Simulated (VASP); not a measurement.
All values below come from PW91 GGA, VASP's PBE PAW potentials (set 64) (plane waves; VASP 6.6.1).

VASP ran on this input.

KPOINTS:
```
K-points
0
G
 5 5 5
```

**INCAR**
```
! general
SYSTEM  =  K2S
PREC    =  Accurate
ENCUT   =  520
LREAL   =  .False.
LASPH   =  .True.   ! aspherical one-centre terms

! electronic loop
EDIFF   =  1E-7   ! SCF stop (eV)
NELM    =  100   ! most electronic steps
ALGO    =  Normal

! smearing
ISMEAR  =  0
SIGMA   =  0.05   ! width (eV)

! functional
GGA     =  91   ! PW91

! ions
ISIF    =  2

! output
LWAVE   =  .False.
LCHARG  =  .False.
```

POSCAR:
```
K2S
1
    0.0000000000     3.7617483603     3.7617483603
    3.7617483603     0.0000000000     3.7617483603
    3.7617483603     3.7617483603     0.0000000000
K S
2 1
Direct
  0.2500000000   0.2500000000   0.2500000000
  0.7500000000   0.7500000000   0.7500000000
  0.0000000000   1.0000000000   0.0000000000
```

POTCAR, in this order: K_sv S (PBE.64 set). Program: vasp_std.

The run wrote:

File OUTCAR:
```
 ion  position               nearest neighbor table
   1  0.250  0.250  0.250-   3 3.26   3 3.26   3 3.26   3 3.26   2 3.76   2 3.76   2 3.76   2 3.76
                             2 3.76   2 3.76
   2  0.750  0.750  0.750-   3 3.26   3 3.26   3 3.26   3 3.26   1 3.76   1 3.76   1 3.76   1 3.76
                             1 3.76   1 3.76
   3  0.000  0.000  0.000-   2 3.26   2 3.26   2 3.26   1 3.26   1 3.26   1 3.26   2 3.26   1 3.26
  LATTYP: Found a face centered cubic cell.
 ALAT       =     7.5234967206
 Subroutine PRICEL returns:
 Original cell was already a primitive cell.
 Subroutine GETGRP returns: Found 48 space group operations
The static configuration has the point symmetry O_h .
The dynamic configuration has the point symmetry O_h .
 Subroutine INISYM returns: Found 48 space group operations
 Subroutine IBZKPT returns following result:
 Found     10 irreducible k-points:

 Following reciprocal coordinates:
            Coordinates               Weight
  0.000000  0.000000  0.000000      1.000000
  0.200000  0.000000  0.000000      8.000000
  0.400000  0.000000  0.000000      8.000000
  0.200000  0.200000  0.000000      6.000000
  0.400000  0.200000  0.000000     24.000000
 -0.400000  0.200000  0.000000     24.000000
 -0.200000  0.200000  0.000000     12.000000
  0.400000  0.400000  0.000000      6.000000
 -0.400000  0.400000  0.000000     12.000000
 -0.400000  0.400000  0.200000     24.000000
   k-points           NKPTS =     10   k-points in BZ     NKDIM =     10   number of bands    NBANDS=     16
   number of dos      NEDOS =    301   number of ions     NIONS =      3
   total plane-waves  NPLWV =  64000
   dimension x,y,z NGX =    40 NGY =   40 NGZ =   40
   dimension x,y,z NGXF=    80 NGYF=   80 NGZF=   80
   ions per type =               2   1
   PREC   = accura    normal or accurate (medium, high low for compatibility)
   ISTART =      0    job   : 0-new  1-cont  2-samecut
   ICHARG =      2    charge: 1-file 2-atom 10-const
   ISPIN  =      1    spin polarized calculation?
   LNONCOLLINEAR =      F non collinear calculations
   LSORBIT =      F    spin-orbit coupling
   INIWAV =      1    electr: 0-lowe 1-rand  2-diag
   ENCUT  =  520.0 eV  38.22 Ry    6.18 a.u.   9.89  9.89  9.89*2*pi/ulx,y,z
   NELM   =    100;   NELMIN=  2; NELMDL= -5     # of ELM steps
   EDIFF  = 0.1E-06   stopping-criterion for ELM
   LREAL  =      F    real-space projection
   NLSPLINE    = F    spline interpolate recip. space projectors
   LMAXMIX     =    2 max onsite mixed and CHGCAR
   VOSKOWN=      0    Vosko Wilk Nusair interpolation
   EDIFFG = 0.1E-05   stopping-criterion for IOM
   NSW    =      0    number of steps for IOM
   NBLOCK =      1;   KBLOCK =      1    inner block; outer block
   IBRION =     -1    ionic relax: 0-MD 1-quasi-New 2-CG
   NFREE  =      0    steps in history (QN), initial steepest desc. (CG)
   ISIF   =      2    stress and relaxation
   ISYM   =      2    0-nonsym 1-usesym 2-fastsym
   TEIN   =    0.0    initial temperature
   TEBEG  =    0.0;   TEEND  =   0.0 temperature during run
   SMASS  =  -3.00    Nose mass-parameter (am)
   PSTRESS=    0.0 pullay stress
   NELECT =      24.0000    total number of electrons
   EFERMI =   0.00;   METHOD = LEGACY
   ISMEAR =     0;   SIGMA  =   0.05  broadening in eV -4-tet -1-fermi 0-gaus
   IALGO  =     38    algorithm
   LDIAG  =      T    sub-space diagonalisation (order eigenvalues)
   IMIX   =      4    mixing-type and parameters
     AMIX     =   0.40;   BMIX     =  1.00
     AMIX_MAG =   1.60;   BMIX_MAG =  1.00
     AMIN     =   0.10
   GGA     = 91    functional components
   VOSKOWN =     0    Vosko Wilk Nusair interpolation
   LHFCALC =     F    Hartree Fock is set to
   LHFONE  =     F    Hartree Fock one center treatment
   AEXX    =    0.0000 exact exchange contribution
   IVDW    =     0    specifies the selected vdW correction
...
```

File OSZICAR:
```
       N       E                     dE             d eps       ncg     rms          rms(c)
DAV:   1     0.149482438801E+03    0.14948E+03   -0.11273E+04   320   0.129E+03
DAV:   2     0.346083004200E+01   -0.14602E+03   -0.14309E+03   352   0.334E+02
DAV:   3    -0.106137579079E+02   -0.14075E+02   -0.13984E+02   608   0.790E+01
DAV:   4    -0.109846486953E+02   -0.37089E+00   -0.37079E+00   440   0.114E+01
DAV:   5    -0.110000800854E+02   -0.15431E-01   -0.15431E-01   552   0.160E+00    0.512E+00
DAV:   6    -0.958494120278E+01    0.14151E+01   -0.44185E+00   408   0.866E+00    0.451E+00
DAV:   7    -0.950226649244E+01    0.82675E-01   -0.10620E+00   408   0.375E+00    0.353E+00
DAV:   8    -0.951781565988E+01   -0.15549E-01   -0.23276E-01   376   0.205E+00    0.604E-01
DAV:   9    -0.951112670493E+01    0.66890E-02   -0.68235E-02   408   0.864E-01    0.535E-01
DAV:  10    -0.951638112329E+01   -0.52544E-02   -0.71559E-03   336   0.401E-01    0.945E-02
DAV:  11    -0.951677248785E+01   -0.39136E-03   -0.22478E-03   448   0.167E-01    0.477E-02
DAV:  12    -0.951708960410E+01   -0.31712E-03   -0.11258E-03   344   0.127E-01    0.518E-02
DAV:  13    -0.951708312520E+01    0.64789E-05   -0.50633E-05   504   0.260E-02    0.188E-02
DAV:  14    -0.951708205312E+01    0.10721E-05   -0.17064E-05   368   0.133E-02    0.430E-03
DAV:  15    -0.951708221338E+01   -0.16025E-06   -0.55772E-07   368   0.405E-03    0.327E-03
DAV:  16    -0.951708238797E+01   -0.17460E-06   -0.30623E-07   288   0.252E-03    0.879E-04
DAV:  17    -0.951708241485E+01   -0.26879E-07   -0.38811E-08   352   0.856E-04
   1 F= -.95170824E+01 E0= -.95170824E+01  d E =-.170545E-19
```

OUTCAR:
```
------------------------ aborting loop because EDIFF is reached ----------------------------------------
  FORCE on cell =-STRESS in cart. coord.  units (eV):
  Direction    XX          YY          ZZ          XY          YZ          ZX
  --------------------------------------------------------------------------------------
  Total       -0.3023187     -0.3023187     -0.3023187     -0.0000000      0.0000000     -0.0000000
  in kB       -4.5496336     -4.5496336     -4.5496336     -0.0000000      0.0000000     -0.0000000
  external PRESSURE =      -4.5496336 kB  Pullay stress =       0.0000000 kB
  volume of cell :      106.46
      direct lattice vectors                 reciprocal lattice vectors
     0.000000000  3.761748360  3.761748360    -0.132916918  0.132916918  0.132916918
     3.761748360  0.000000000  3.761748360     0.132916918 -0.132916918  0.132916918
     3.761748360  3.761748360  0.000000000     0.132916918  0.132916918 -0.132916918
  FREE ENERGIE OF THE ION-ELECTRON SYSTEM (eV)
  ---------------------------------------------------
  free  energy   TOTEN  =        -9.5170824149 eV

  energy  without entropy=       -9.5170824149  energy(sigma->0) =       -9.51708241
```
(Selected blocks of OUTCAR.)

The compound is K2S in the antifluorite structure. This cell is one point of a volume scan, at 1.03 of the reference volume.
